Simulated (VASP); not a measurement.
# LaCuSeO (P-1) in VASP: single point with PBE+U

Aim: the single point of LaCuSeO with PBE+U.

Program: VASP 6.6.1. These are calculated values, not measurements. Logs are shortened: lines on timing, memory, paths and dates and some standing lists are left out, and cuts for length are marked.

## (1) The crystal as given

The typed cell holds 8 atoms: a = 4.076 Å, b = 4.080 Å, c = 8.862 Å, α = 90.05°, β = 90.05°, γ = 90.02°.

The cell was built by a generator and needn't be a form met in nature.

## (2) Single point, PBE+U, collinear spin, zero start

Input file INCAR:

```
  PREC = Accurate
  ENCUT = 520
  EDIFF = 1E-6
  ISMEAR = -1
  SIGMA = 0.1
  LREAL = False
  LASPH = True
  NELM = 150
  ALGO = Normal
  ISIF = 2
  LWAVE = False
  LCHARG = False
  ISPIN = 2
  MAGMOM = 0 0 0 0 0 0 0 0
  LORBIT = 11
  LMAXMIX = 6
  LDAU = True
  LDAUTYPE = 2
  LDAUL = 2 -1 -1 -1
  LDAUU = 1.79 0 0 0
  LDAUJ = 0 0 0 0
  LDAUPRINT = 1
  GGA = PE
  NBANDS = 48
```

Input file KPOINTS:

```
Automatic mesh
0
Gamma
  5 5 2
  0.5 0 0.5
```

Input file POSCAR:

```
LaCuSeO
1.0
    4.0764584088     -0.0007604657     -0.0020455394
   -0.0006483702      4.0799153734     -0.0021295552
   -0.0032850366     -0.0036436515      8.8622714265
Cu La Se O
2 2 2 2
Direct
    0.2526744899      0.7509162590      0.4965678173
    0.7507031468      0.2529919597      0.4974149432
    0.2519978870      0.2522553918      0.1363928451
    0.7513785246      0.7516317091      0.8576075938
    0.2512192110      0.2514280926      0.6662330202
    0.7521618967      0.7524644372      0.3277571418
    0.2516854760      0.7519668442      0.9970318807
    0.7516933680      0.2519303064      0.9969537579
```

Potentials or basis: VASP PAW PBE potentials, release 64 (Cu, La, Se, O).

Command:

```bash
$ cat potpaw_PBE.64/Cu/POTCAR potpaw_PBE.64/La/POTCAR potpaw_PBE.64/Se/POTCAR potpaw_PBE.64/O/POTCAR > POTCAR
$ mpirun -np 1 vasp_std > vasp.out
```

OUTCAR:

```text
PREC = Accurate
   ENCUT = 520
   EDIFF = 1E-6
   ISMEAR = -1
   LREAL = False
   LASPH = True
   NELM = 150
   ISIF = 2
   ISPIN = 2
   LORBIT = 11
   GGA = PE

 ion  position               nearest neighbor table
   1  0.253  0.751  0.497-   6 2.53   6 2.53   5 2.53   5 2.53
   2  0.751  0.253  0.497-   5 2.53   5 2.53   6 2.53   6 2.53
   3  0.252  0.252  0.136-   8 2.38   8 2.38   7 2.38   7 2.38
   4  0.751  0.752  0.858-   7 2.38   7 2.38   8 2.38   8 2.38
   5  0.251  0.251  0.666-   2 2.53   2 2.53   1 2.53   1 2.53
   6  0.752  0.752  0.328-   1 2.53   1 2.53   2 2.53   2 2.53
   7  0.252  0.752  0.997-   4 2.38   4 2.38   3 2.38   3 2.38
   8  0.752  0.252  0.997-   3 2.38   3 2.38   4 2.38   4 2.38

  LATTYP: Found a triclinic cell.
 ALAT       =     9.7528519215
 B/A-ratio  =     0.4183305574
 C/A-ratio  =     0.4179760983
 COS(alpha) =     0.0003452061
 COS(beta)  =     0.0009371408
 COS(gamma) =     0.4174827146

  Lattice vectors:

 A1 = (  -0.0039334068,   4.0762717219,   8.8601418713)
 A2 = (  -0.0006483702,   4.0799153734,  -0.0021295552)
 A3 = (  -4.0764584088,   0.0007604657,   0.0020455394)

Analysis of symmetry for initial positions (statically):
=====================================================================
 Subroutine PRICEL returns:
 Original cell was already a primitive cell.

 Routine SETGRP: Setting up the symmetry group for a
 triclinic supercell.

 Subroutine GETGRP returns: Found  1 space group operations
 (whereof  1 operations were pure point group operations)
 out of a pool of  2 trial point group operations.

The static configuration has the point symmetry C_1 .

Analysis of symmetry for dynamics (positions and initial velocities):
=====================================================================
 Subroutine PRICEL returns:
 Original cell was already a primitive cell.

 Routine SETGRP: Setting up the symmetry group for a
 triclinic supercell.

 Subroutine GETGRP returns: Found  1 space group operations
 (whereof  1 operations were pure point group operations)
 out of a pool of  2 trial point group operations.

The dynamic configuration has the point symmetry C_1 .

Analysis of structural, dynamic, and magnetic symmetry:
=====================================================================
 Subroutine PRICEL returns:
 Original cell was already a primitive cell.

 Routine SETGRP: Setting up the symmetry group for a
 triclinic supercell.

 Subroutine GETGRP returns: Found  1 space group operations
 (whereof  1 operations were pure point group operations)
 out of a pool of  2 trial point group operations.

The overall configuration has the point symmetry C_1 .

 Subroutine INISYM returns: Found  1 space group operations
 (whereof  1 operations are pure point group operations),
 and found     1 'primitive' translations

----------------------------------------------------------------------------------------

                                     Primitive cell

  volume of cell :     147.3937

  direct lattice vectors                    reciprocal lattice vectors
     4.076458409 -0.000760466 -0.002045539     0.245311031  0.000039032  0.000090947
    -0.000648370  4.079915373 -0.002129555     0.000045775  0.245103183  0.000100789
    -0.003285037 -0.003643652  8.862271426     0.000056632  0.000058906  0.112837934
[... 167 lines left out ...]
  o =  0.9371  v =  0.0000  0.0000  0.0000  0.0000  0.0000  0.0174 -0.0217 -0.9973 -0.0165  0.0656      0.0000  0.0000  0.0000  0.0000  0.0000  0.0000  0.0000  0.0000  0.0000  0.0000
  o =  0.9379  v = -0.9982 -0.0423 -0.0154 -0.0394  0.0003  0.0000  0.0000  0.0000  0.0000  0.0000      0.0000  0.0000  0.0000  0.0000  0.0000  0.0000  0.0000  0.0000  0.0000  0.0000
  o =  0.9379  v =  0.0000  0.0000  0.0000  0.0000  0.0000 -0.9982 -0.0423 -0.0158 -0.0393  0.0005      0.0000  0.0000  0.0000  0.0000  0.0000  0.0000  0.0000  0.0000  0.0000  0.0000

atom =   2  type =  1  l = 2

 onsite density matrix

spin component  1

  0.9379  0.0001  0.0000  0.0001  0.0000
  0.0001  0.9354  0.0000  0.0000  0.0000
  0.0000  0.0000  0.9371  0.0000 -0.0001
  0.0001  0.0000  0.0000  0.9348 -0.0000
  0.0000  0.0000 -0.0001 -0.0000  0.9352

spin component  2

  0.9379  0.0001  0.0000  0.0001  0.0000
  0.0001  0.9354  0.0000  0.0000  0.0000
  0.0000  0.0000  0.9371  0.0000 -0.0001
  0.0001  0.0000  0.0000  0.9348 -0.0000
  0.0000  0.0000 -0.0001 -0.0000  0.9352

 occupancies and eigenvectors

  o =  0.9348  v =  0.0000  0.0000  0.0000  0.0000  0.0000 -0.0390  0.0017 -0.0151  0.9986  0.0313      0.0000  0.0000  0.0000  0.0000  0.0000  0.0000  0.0000  0.0000  0.0000  0.0000
  o =  0.9348  v = -0.0392  0.0005 -0.0151  0.9986  0.0316  0.0000  0.0000  0.0000  0.0000  0.0000      0.0000  0.0000  0.0000  0.0000  0.0000  0.0000  0.0000  0.0000  0.0000  0.0000
  o =  0.9352  v =  0.0068 -0.1481  0.0702 -0.0298  0.9860  0.0000  0.0000  0.0000  0.0000  0.0000      0.0000  0.0000  0.0000  0.0000  0.0000  0.0000  0.0000  0.0000  0.0000  0.0000
  o =  0.9352  v =  0.0000  0.0000  0.0000  0.0000  0.0000  0.0068 -0.1483  0.0703 -0.0293  0.9860      0.0000  0.0000  0.0000  0.0000  0.0000  0.0000  0.0000  0.0000  0.0000  0.0000
  o =  0.9354  v =  0.0414 -0.9878  0.0116  0.0070 -0.1493  0.0000  0.0000  0.0000  0.0000  0.0000      0.0000  0.0000  0.0000  0.0000  0.0000  0.0000  0.0000  0.0000  0.0000  0.0000
  o =  0.9354  v =  0.0000  0.0000  0.0000  0.0000  0.0000  0.0413 -0.9878  0.0117  0.0082 -0.1494      0.0000  0.0000  0.0000  0.0000  0.0000  0.0000  0.0000  0.0000  0.0000  0.0000
  o =  0.9371  v =  0.0000  0.0000  0.0000  0.0000  0.0000  0.0173 -0.0214 -0.9972 -0.0164  0.0672      0.0000  0.0000  0.0000  0.0000  0.0000  0.0000  0.0000  0.0000  0.0000  0.0000
  o =  0.9371  v =  0.0170 -0.0213 -0.9972 -0.0165  0.0672  0.0000  0.0000  0.0000  0.0000  0.0000      0.0000  0.0000  0.0000  0.0000  0.0000  0.0000  0.0000  0.0000  0.0000  0.0000
  o =  0.9379  v = -0.9982 -0.0424 -0.0154 -0.0395  0.0004  0.0000  0.0000  0.0000  0.0000  0.0000      0.0000  0.0000  0.0000  0.0000  0.0000  0.0000  0.0000  0.0000  0.0000  0.0000
  o =  0.9379  v =  0.0000  0.0000  0.0000  0.0000  0.0000 -0.9982 -0.0423 -0.0158 -0.0392  0.0005      0.0000  0.0000  0.0000  0.0000  0.0000  0.0000  0.0000  0.0000  0.0000  0.0000

 number of electron      67.9999973 magnetization      -0.0000003

 Free energy of the ion-electron system (eV)
  ---------------------------------------------------
  ext. energy  EPLUGINS =         0.00000000
  ---------------------------------------------------
  free energy    TOTEN  =       -49.25535637 eV

  energy without entropy =      -49.25532868  energy(sigma->0) =      -49.25534252

 E-fermi :   7.5994     XC(G=0): -10.4884

 val. band max:        6.6004295393   @ k =   0.1000   0.0000   0.2500
 cond. band min:       8.5966400732   @ k =  -0.1000   0.0000   0.2500
 fundamental gap:      1.9962105338
 Fermi energy:         7.5993514302

 spin component 1

 k-point     1 :       0.1000    0.0000    0.2500
  band No.  band energies     occupation
      1     -25.2354      1.00000
      2     -25.0472      1.00000
      3     -12.2758      1.00000
      4     -11.0900      1.00000
      5      -9.0767      1.00000
      6      -9.0182      1.00000
[... 1165 lines left out ...]
     45       9.9345      0.00000
     46       9.9696      0.00000

 [... further k-points ...]

 spin component 2

 k-point     1 :       0.1000    0.0000    0.2500
  band No.  band energies     occupation
      1     -25.2354      1.00000
      2     -25.0472      1.00000
      3     -12.2758      1.00000
      4     -11.0900      1.00000
      5      -9.0767      1.00000
      6      -9.0182      1.00000
[... 1165 lines left out ...]
     45       9.9345      0.00000
     46       9.9696      0.00000

 [... further k-points ...]

 [bands above 46 left out]

------------------------ aborting loop because EDIFF is reached ----------------------------------------

  FORCE on cell =-STRESS in cart. coord.  units (eV):
  Direction    XX          YY          ZZ          XY          YZ          ZX
  --------------------------------------------------------------------------------------
  -------------------------------------------------------------------------------------
  Total       -0.2035551     -0.2010052     -0.1069258      0.0128073      0.0141805      0.0115097
  in kB       -2.2126545     -2.1849369     -1.1622883      0.1392164      0.1541429      0.1251107
  external PRESSURE =      -1.8532932 kB  Pullay stress =       0.0000000 kB

 VOLUME and BASIS-vectors are now :
 -----------------------------------------------------------------------------
  energy-cutoff  :      520.00
  volume of cell :      147.39
      direct lattice vectors                 reciprocal lattice vectors
     4.076458409 -0.000760466 -0.002045539     0.245311031  0.000039032  0.000090947
    -0.000648370  4.079915373 -0.002129555     0.000045775  0.245103183  0.000100789
    -0.003285037 -0.003643652  8.862271426     0.000056632  0.000058906  0.112837934

 POSITION                                       TOTAL-FORCE (eV/Angst)
 -----------------------------------------------------------------------------------
      1.02790      3.06167      4.39860        -0.000417      0.001450      0.000439
      3.05841      1.02980      4.40615         0.001597     -0.000207      0.000038
      1.02665      1.02849      1.20770        -0.001243     -0.000681     -0.038029
      3.05966      3.06290      7.59721         0.000985      0.000512      0.036381
      1.02173      1.02319      5.90329         0.000349      0.000874     -0.034776
      3.06459      3.06822      2.90153        -0.000916     -0.001394      0.034591
      1.02222      3.06414      8.83385        -0.000365     -0.000734     -0.001445
      3.06081      1.02365      8.83320         0.000010      0.000180      0.002801
 -----------------------------------------------------------------------------------
    total drift:                                0.001999      0.002237     -0.000615

  FREE ENERGIE OF THE ION-ELECTRON SYSTEM (eV)
  ---------------------------------------------------
  free  energy   TOTEN  =       -49.2553563692 eV

  energy  without entropy=      -49.2553286785  energy(sigma->0) =      -49.25534252

 total charge

# of ion       s       p       d       f       tot
--------------------------------------------------
    1        0.321   0.291   9.340   0.000   9.952
    2        0.321   0.291   9.340   0.000   9.952
    3        2.017   5.676   0.639   0.238   8.570
    4        2.017   5.676   0.639   0.238   8.570
    5        1.432   2.396   0.040   0.000   3.868
    6        1.432   2.396   0.040   0.000   3.868
    7        1.569   3.460   0.000   0.000   5.029
    8        1.569   3.460   0.000   0.000   5.029
--------------------------------------------------
tot         10.676  23.648  20.037   0.476  54.837

 magnetization (x)

# of ion       s       p       d       f       tot
--------------------------------------------------
    1        0.000   0.000   0.000   0.000   0.000
    2        0.000   0.000   0.000   0.000   0.000
    3       -0.000   0.000   0.000   0.000   0.000
    4       -0.000   0.000   0.000   0.000   0.000
    5        0.000  -0.000  -0.000   0.000  -0.000
    6        0.000  -0.000  -0.000   0.000  -0.000
    7       -0.000  -0.000   0.000   0.000  -0.000
    8       -0.000  -0.000   0.000   0.000  -0.000
--------------------------------------------------
tot         -0.000  -0.000   0.000   0.000   0.000
```

Run time: 9.5 min. Hardware: 1 thread of Intel Xeon Platinum 8259CL at 2.50GHz (Skylake/Cascade Lake), shared host; peak memory 0.48 GiB.

Results:

- Free energy: -49.2554 eV
- Pressure: -0.2 GPa
- Largest force: 0.038 eV/Å
- Band gap on the k mesh: 2.00 eV, direct
- Net moment: 0.00 μB per cell
- Valence electrons inside the program's atomic spheres: Cu 9.95; La 8.57; Se 3.87; O 5.03

Forces on the atoms (eV/Å):
```
Cu   0.000  0.001  0.000
Cu   0.002  0.000  0.000
La  -0.001 -0.001 -0.038
La   0.001  0.001  0.036
Se   0.000  0.001 -0.035
Se  -0.001 -0.001  0.035
O    0.000 -0.001 -0.001
O    0.000  0.000  0.003
```

Eigenvalues of the final occupation matrices:
| site | spin | trace | eigenvalues |
| --- | --- | --- | --- |
| site 1 d | 1 | 4.68 | 0.93 0.94 0.94 0.94 0.94 |
| site 1 d | 2 | 4.68 | 0.93 0.94 0.94 0.94 0.94 |
| site 2 d | 1 | 4.68 | 0.93 0.94 0.94 0.94 0.94 |
| site 2 d | 2 | 4.68 | 0.93 0.94 0.94 0.94 0.94 |

Caveat: spin-orbit coupling is left out, which moves the levels of the heavy elements. The state reached can hang on the start; a lower one may exist.
